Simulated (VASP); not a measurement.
The input files of a VASP run:

### KPOINTS
```
Automatic mesh
0
Gamma
7 7 2
0 0 0
```

**INCAR**
```
SYSTEM = La
PREC = Accurate
ENCUT = 400
EDIFF = 1E-6
NELM = 100
ALGO = Normal
LREAL = .FALSE.
LASPH = .TRUE.
ISMEAR = 1
SIGMA = 0.1
GGA = PE
LMAXMIX = 6
LWAVE = .FALSE.
LCHARG = .FALSE.
ISIF = 2
IBRION = 0
NSW = 3
TEBEG = 300
```

### POSCAR
```
La
1
    1.9227000000    -3.3302140000     0.0000000000
    1.9227000000     3.3302140000     0.0000000000
    0.0000000000     0.0000000000    12.4032000000
La
4
Direct
  0.0000000000   0.0000000000   0.5000000000
  0.0000000000   0.0000000000   0.0000000000
  0.3333330000   0.6666670000   0.2500000000
  0.6666670000   0.3333330000   0.7500000000
```

POTCAR, in this order: La (PBE.64 set). Program: vasp_std.

What VASP printed:

standard output:
```
 POSCAR found type information on POSCAR La
 POSCAR found :  1 types and       4 ions
 Reading from existing POTCAR

 -----------------------------------------------------------------------------
|                                                                             |
|     EEEEEEE  RRRRRR   RRRRRR   OOOOOOO  RRRRRR      ###     ###     ###     |
|     E        R     R  R     R  O     O  R     R     ###     ###     ###     |
|     E        R     R  R     R  O     O  R     R     ###     ###     ###     |
|     EEEEE    RRRRRR   RRRRRR   O     O  RRRRRR       #       #       #      |
|     E        R   R    R   R    O     O  R   R                               |
|     E        R    R   R    R   O     O  R    R      ###     ###     ###     |
|     EEEEEEE  R     R  R     R  OOOOOOO  R     R     ###     ###     ###     |
|                                                                             |
|     Fatal error! IBRION=0, but no entry for POTIM on file INCAR. MUST       |
|     be specified!                                                           |
|                                                                             |
|       ---->  I REFUSE TO CONTINUE WITH THIS SICK JOB ... BYE!!! <----       |
|                                                                             |
 -----------------------------------------------------------------------------
```

Question: From input and log, find the fault in this run and mend it.

Answer: The cause: molecular dynamics (IBRION = 0) was asked for without POTIM. VASP stops with an error: Fatal error! IBRION=0, but no entry for POTIM on file INCAR. MUST be specified! ----> I REFUSE TO CONTINUE WITH THIS SICK JOB ... BYE!!! <---- To mend it, set POTIM to the time step in fs (1 to 2 fs suits most solids). The plain static run on this cell (PBE GGA, plane waves, VASP's PBE PAW potentials (set 64)) converges, and its OSZICAR ends with
```
   1 F= -.19524348E+02 E0= -.19524408E+02  d E =0.179331E-03
```

The compound is La in the dhcp structure. The cell was not relaxed at this level.
